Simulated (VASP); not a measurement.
VASP runs on MgI$_{2}$ (1T layered) share one base input (PBE GGA, plane waves, VASP's PBE PAW potentials (set 64)) and change the settings named in each case.

**INCAR**
```
ALGO = Normal
EDIFF = 1E-6
ENCUT = 400
GGA = PE
ISIF = 2
ISMEAR = 0
LASPH = .TRUE.
LCHARG = .FALSE.
LMAXMIX = 4
LREAL = .FALSE.
LWAVE = .FALSE.
NELM = 100
PREC = Accurate
SIGMA = 0.05
SYSTEM = MgI2
```

POSCAR:
```
MgI2
1
    2.1165000000    -3.6658850000     0.0000000000
    2.1165000000     3.6658850000     0.0000000000
    0.0000000000     0.0000000000     6.9972000000
Mg I
1 2
Direct
  0.0000000000   0.0000000000   0.0000000000
  0.3333330000   0.6666670000   0.2420000000
  0.6666670000   0.3333330000   0.7580000000
```

KPOINTS:
```
Automatic mesh
0
Gamma
6 6 3
0 0 0
```

POTCAR, in this order: Mg I (PBE.64 set). Program: vasp_std.

| change | E(σ→0) (eV/atom) | plane waves |
|---|---|---|
| base run | -2.5696 | 1980 |
| PREC = Low | -2.5697 | 1980 |
| PREC = Normal | -2.5696 | 1980 |
| PREC = Single | -2.5696 | 1980 |
| ADDGRID = .TRUE. | -2.5696 | 1980 |
| LASPH = .FALSE. | -2.5691 | 1980 |
| LREAL = Auto | -2.5697 | 1980 |

The compound is MgI2 in the 1T layered structure. The cell was not relaxed at this level, forces remain on its atoms.
